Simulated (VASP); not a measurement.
All values below come from SCAN meta-GGA, VASP's PBE PAW potentials (set 64) (plane waves; VASP).

Input for VASP

POSCAR:
```
Mg2Si
1
    0.0000000000     3.1876260550     3.1876260550
    3.1876260550     0.0000000000     3.1876260550
    3.1876260550     3.1876260550     0.0000000000
Mg Si
2 1
Direct
  0.2500000000   0.2500000000   0.2500000000
  0.7500000000   0.7500000000   0.7500000000
  1.0000000000   1.0000000000   0.0000000000
```

**KPOINTS**
```
Automatic mesh
0
Gamma
6 6 6
0 0 0
```

INCAR:
```
LREAL=.FALSE.
LMIXTAU=.TRUE.
ENCUT=520   ! plane-wave cut-off (eV)
PREC=Accurate
SYSTEM=Mg2Si
ALGO=Normal
METAGGA=SCAN
LCHARG=.FALSE.
ISMEAR=0   ! Gaussian
LWAVE=.FALSE.
LASPH=.TRUE.   ! aspherical one-centre terms
NELM=100   ! most electronic steps
ISIF=2   ! forces and stress, cell fixed
EDIFF=1E-7   ! SCF stop (eV)
SIGMA=0.05
```

POTCAR, in this order: Mg Si (PBE.64 set). Program: vasp_std.

Problem. Estimate the energy per atom (σ→0), pressure, band gap (on the k-mesh).

Solution. 
```yaml
energy per atom (σ→0): -6.833 eV/atom
band gap (on the k-mesh): 0.46 eV
pressure: -16.5 kbar
```

OSZICAR:
```
...
DAV:  16    -0.204992848375E+02    0.28657E-05   -0.48843E-06   400   0.359E-02    0.195E-03
DAV:  17    -0.204992840011E+02    0.83639E-06   -0.25747E-07   280   0.873E-03    0.172E-03
DAV:  18    -0.204992863158E+02   -0.23147E-05   -0.18017E-06   288   0.223E-02    0.352E-04
DAV:  19    -0.204992855614E+02    0.75439E-06   -0.11682E-06   256   0.156E-02    0.270E-04
DAV:  20    -0.204992860586E+02   -0.49716E-06   -0.16196E-07   304   0.710E-03    0.172E-04
DAV:  21    -0.204992863528E+02   -0.29419E-06   -0.13904E-08   160   0.201E-03    0.161E-04
DAV:  22    -0.204992864068E+02   -0.54041E-07   -0.53144E-09   176   0.106E-03
   1 F= -.20499286E+02 E0= -.20499286E+02  d E =-.105677E-11
```

The compound is Mg2Si in the antifluorite structure. This cell is one point of a volume scan, at 1.03 of the reference volume.
